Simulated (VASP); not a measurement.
# HgPd (F-43m) in VASP: further runs, part 2 of 2

VASP 6.6.1.

**3. Relaxation of cell and atoms, PBE, target pressure 30 GPa, at which the enthalpy is minimised**

File INCAR:

```
  PREC = Accurate
  ENCUT = 500
  EDIFF = 1E-7
  ISMEAR = 0
  SIGMA = 0.1
  LREAL = F
  LASPH = T
  NELM = 120
  ALGO = Normal
  ISIF = 3
  LWAVE = F
  LCHARG = F
  GGA = PE
  IBRION = 2
  NSW = 80
  EDIFFG = -0.02
  PSTRESS = 300.0
  GGA_COMPAT = F
  NELMIN = 4
```

File KPOINTS:

```
regular mesh
0
Gamma
  7 7 7
```

File POSCAR:

```
HgPd
1.0
    0.0000000000      2.7450000000      2.7450000000
    2.7450000000      0.0000000000      2.7450000000
    2.7450000000      2.7450000000      0.0000000000
Hg Pd
1 1
Direct
    0.0000000000      0.0000000000      0.0000000000
    0.2500000000      0.2500000000      0.2500000000
```

Potentials or basis: VASP PAW PBE potentials, release 64 (Hg, Pd).

Command:

```console
> cat potpaw_PBE.64/Hg/POTCAR potpaw_PBE.64/Pd/POTCAR > POTCAR
> mpirun -np 1 vasp_std > vasp.out
```

OUTCAR:

```text
PREC = Accurate
   ENCUT = 500
   EDIFF = 1E-7
   ISMEAR = 0
   LREAL = F
   LASPH = T
   NELM = 120
   ISIF = 3
   GGA = PE
   IBRION = 2
   NSW = 80
   EDIFFG = -0.02
   PSTRESS = 300.0
   NELMIN = 4

 ion  position               nearest neighbor table
   1  0.000  0.000  0.000-   2 2.38   2 2.38   2 2.38   2 2.38
   2  0.250  0.250  0.250-   1 2.38   1 2.38   1 2.38   1 2.38

  LATTYP: Found a face centered cubic cell.
 ALAT       =     5.4900000000

  Lattice vectors:

 A1 = (   0.0000000000,   2.7450000000,   2.7450000000)
 A2 = (   2.7450000000,   0.0000000000,   2.7450000000)
 A3 = (   2.7450000000,   2.7450000000,   0.0000000000)

Analysis of symmetry for initial positions (statically):
=====================================================================
 Subroutine PRICEL returns:
 Original cell was already a primitive cell.

 Routine SETGRP: Setting up the symmetry group for a
 face centered cubic supercell.

 Subroutine GETGRP returns: Found 24 space group operations
 (whereof 24 operations were pure point group operations)
 out of a pool of 48 trial point group operations.

The static configuration has the point symmetry T_d .

Analysis of symmetry for dynamics (positions and initial velocities):
=====================================================================
 Subroutine PRICEL returns:
[... 161 lines left out ...]
  Total       11.0387167     11.0387167     11.0387167      0.0000000      0.0000000      0.0000000
  in kB      427.5354464    427.5354464    427.5354464      0.0000000      0.0000000      0.0000000
  external PRESSURE =     127.5354464 kB  Pullay stress =     300.0000000 kB
[... 25 lines left out ...]
--------------------------------------- Ionic step        2  -------------------------------------------

 number of electron      22.0000007 magnetization

 E-fermi :   2.4469     XC(G=0):  -9.7906

 val. band max:        2.4367162211   @ k =  -0.4286   0.1429   0.0000
 cond. band min:       2.4507950746   @ k =  -0.2857   0.4286   0.1429
 fundamental gap:      0.0140788535
 Fermi energy:         2.4468567811

 k-point     1 :       0.0000    0.0000    0.0000
  band No.  band energies     occupation
      1      -4.2038      2.00000
      2      -4.2038      2.00000
      3      -4.2038      2.00000
      4      -4.0895      2.00000
      5      -4.0895      2.00000
      6      -4.0791      2.00000
      7       0.4391      2.00000
      8       0.4391      2.00000
      9       0.4391      2.00000
     10       1.3370      2.00000
     11       1.3370      2.00000
     12      11.1670      0.00000
     13      11.8265      0.00000
     14      11.8265      0.00000
[... 416 lines left out ...]
--------------------------------------- Ionic step        4  -------------------------------------------

 number of electron      22.0000008 magnetization

 Free energy of the ion-electron system (eV)
  ---------------------------------------------------
  ext. energy  EPLUGINS =         0.00000000
  ---------------------------------------------------
  free energy    TOTEN  =        -3.31904976 eV

  energy without entropy =       -3.31045326  energy(sigma->0) =       -3.31475151

 E-fermi :   3.9879     XC(G=0): -10.6864

 val. band max:        3.9862492235   @ k =  -0.4286   0.1429   0.0000
 cond. band min:       4.1825378930   @ k =  -0.4286   0.2857   0.0000
 fundamental gap:      0.1962886695
 Fermi energy:         3.9878824024

 k-point     1 :       0.0000    0.0000    0.0000
  band No.  band energies     occupation
      1      -3.5829      2.00000
      2      -3.2772      2.00000
      3      -3.2772      2.00000
      4      -3.2772      2.00000
      5      -3.2113      2.00000
      6      -3.2113      2.00000
      7       1.4494      2.00000
      8       1.4494      2.00000
      9       1.4494      2.00000
     10       2.6978      2.00000
     11       2.6978      2.00000
     12      13.6936      0.00000
     13      14.6984      0.00000
     14      14.6984      0.00000
[... 374 lines left out ...]
  energy  without entropy=       -3.3104532584  energy(sigma->0) =       -3.31475151

  enthalpy is  TOTEN    =         4.9218007355 eV   P V=        8.2408504978

 reached required accuracy - stopping structural energy minimisation
```

OSZICAR:

```text
N       E                     dE             d eps       ncg     rms          rms(c)
DAV:   1     0.149940870599E+03    0.14994E+03   -0.11673E+04   600   0.138E+03
DAV:   2    -0.131762463803E+00   -0.15007E+03   -0.14474E+03   621   0.326E+02
DAV:   3    -0.293758411792E+01   -0.28058E+01   -0.27985E+01   726   0.535E+01
[... 43 lines left out ...]
DAV:   3    -0.331907798690E+01    0.36550E-03   -0.17455E-03   649   0.621E-01    0.164E-01
DAV:   4    -0.331904994269E+01    0.28044E-04   -0.13474E-04   649   0.110E-01    0.962E-02
DAV:   5    -0.331904828473E+01    0.16580E-05   -0.17222E-05   684   0.333E-02    0.171E-02
DAV:   6    -0.331904980405E+01   -0.15193E-05   -0.33219E-06   677   0.242E-02    0.151E-03
DAV:   7    -0.331904976231E+01    0.41739E-07   -0.24418E-07   509   0.662E-03
   4 F= 0.49218007E+01 E0= 0.49260990E+01  d E =-.991258E-01
```

CONTCAR:

```text
HgPd
   1.00000000000000
     0.0000000000000000    2.8022730866734253    2.8022730866734253
     2.8022730866734253    0.0000000000000000    2.8022730866734253
     2.8022730866734253    2.8022730866734253    0.0000000000000000
  Hg              Pd
     1     1
Direct
     0.0000000000000000    0.0000000000000000    0.0000000000000000
     0.2500000000000000    0.2500000000000000    0.2500000000000000

  0.00000000E+00  0.00000000E+00  0.00000000E+00
  0.00000000E+00  0.00000000E+00  0.00000000E+00
```

It took 50 s on 1 thread of Intel Xeon 8259CL, shared host; peak memory 0.17 GiB.

What came out:

| Property | Result |
| --- | --- |
| Free energy | -3.3190 eV |
| Relaxed volume | 22.01 Å³/atom |
| Relaxed cell | a = 3.963 Å, b = 3.963 Å, c = 3.963 Å, α = 60.00°, β = 60.00°, γ = 60.00° |
| Space group after relaxing (to 0.1 Å) | F-43m (No. 216) |
| Energy change on relaxing (the run minimises the enthalpy) | -297.1 meV/atom |
| Ionic steps | 4 |
| Pressure after relaxing | 29.9 GPa |
| Band gap on the k mesh | zero (filled and empty bands touch) |

Step by step:
```
step  energy change (eV)  largest force (eV/Å)  pressure (GPa)  volume (Å³)
   1              0.0000                0.0000           42.75        41.37
   2             -1.4685                0.0000            8.25        52.03
   3             -0.6262                0.0000           29.23        44.18
   4             -0.5942                0.0000           29.94        44.01
```

Final structure:
```
Hg Pd
1.0
     0.00000    2.80227    2.80227
     2.80227    0.00000    2.80227
     2.80227    2.80227    0.00000
Hg Pd
1 1
Direct
  0.00000 0.00000 0.00000
  0.25000 0.25000 0.25000
```

Caveat: the cell is relaxed towards a set pressure, so the run minimises the enthalpy, not the energy; spin-orbit coupling is left out, which moves the levels of the heavy elements.

**4. Relaxation of cell and atoms, PBE, target pressure 45 GPa, at which the enthalpy is minimised**

File INCAR:

```
ALGO = Normal
EDIFF = 1E-7
EDIFFG = -0.02
ENCUT = 500
GGA = PE
GGA_COMPAT = F
IBRION = 2
ISIF = 3
ISMEAR = 0
LASPH = T
LCHARG = F
LREAL = F
LWAVE = F
NELM = 120
NELMIN = 4
NSW = 80
PREC = Accurate
PSTRESS = 450.0
SIGMA = 0.1
```

File KPOINTS:

```
k-points
0
Gamma
  7 7 7
```

POSCAR is that of step 3.

Command:

```console
> cat potpaw_PBE.64/Hg/POTCAR potpaw_PBE.64/Pd/POTCAR > POTCAR
> mpirun -np 1 vasp_std > vasp.out
```

It took 38 s on 1 thread of Intel Xeon 8259CL, shared host; peak memory 0.17 GiB.

Results (log left out):

```
Free energy                                                : -2.6198 eV
Relaxed volume                                             : 20.49 Å³/atom
Relaxed cell                                               : a = 3.870 Å, b = 3.870 Å, c = 3.870 Å, α = 60.00°, β = 60.00°, γ = 60.00°
Space group after relaxing (to 0.1 Å)                      : F-43m (No. 216)
Energy change on relaxing (the run minimises the enthalpy) : +52.6 meV/atom
Ionic steps                                                : 3
Pressure after relaxing                                    : 45.0 GPa
```

Step by step:
```
step  energy change (eV)  largest force (eV/Å)  pressure (GPa)  volume (Å³)
   1              0.0000                0.0000           42.75        41.37
   2              0.5123                0.0000           53.51        39.66
   3              0.1051                0.0000           44.98        40.98
```

Final structure:
```yaml
crystal:
  lattice:
    - [0.00000, 2.73648, 2.73648]
    - [2.73648, 0.00000, 2.73648]
    - [2.73648, 2.73648, 0.00000]
  atoms:
    - { symbol: Hg, position: [0.00000, 0.00000, 0.00000] }
    - { symbol: Pd, position: [0.25000, 0.25000, 0.25000] }
```

Levels at points of the mesh, in eV from the Fermi level:
| k point | band 7 | band 8 | band 9 | band 10 | band 11 | band 12 | band 13 | band 14 | band 15 |
| --- | --- | --- | --- | --- | --- | --- | --- | --- | --- |
| (0.00, 0.00, 0.00) | -2.80 | -2.80 | -2.80 | -1.36 | -1.36 | 10.09 | 11.33 | 11.33 | 11.33 |

Caveat: the cell is relaxed towards a set pressure, so the run minimises the enthalpy, not the energy; spin-orbit coupling is left out, which moves the levels of the heavy elements.

**5. The runs side by side**

```csv
cell,gap on the mesh (eV),pressure (GPa)
relaxed to 15 GPa,none,15.0
relaxed to 30 GPa,none,29.9
relaxed to 45 GPa,-,45.0
```

Alike in all rows: task relaxation of cell and atoms; level PBE; potentials or basis VASP PAW PBE potentials, release 64 (Hg, Pd); no spin polarisation; k mesh 7 × 7 × 7; cutoff (eV) 500; smearing gaussian 0.1 eV.

Caveats: the cell is relaxed towards a set pressure, so the run minimises the enthalpy, not the energy; spin-orbit coupling is left out, which moves the levels of the heavy elements; the volume moved by over 15 % at a fixed basis, so the end points are rough (at least some runs).

Total energies depend on the potentials used, so only differences within one code and one set of settings carry meaning.

The gap in the log of VASP goes by the Fermi energy; the results here count the filled bands.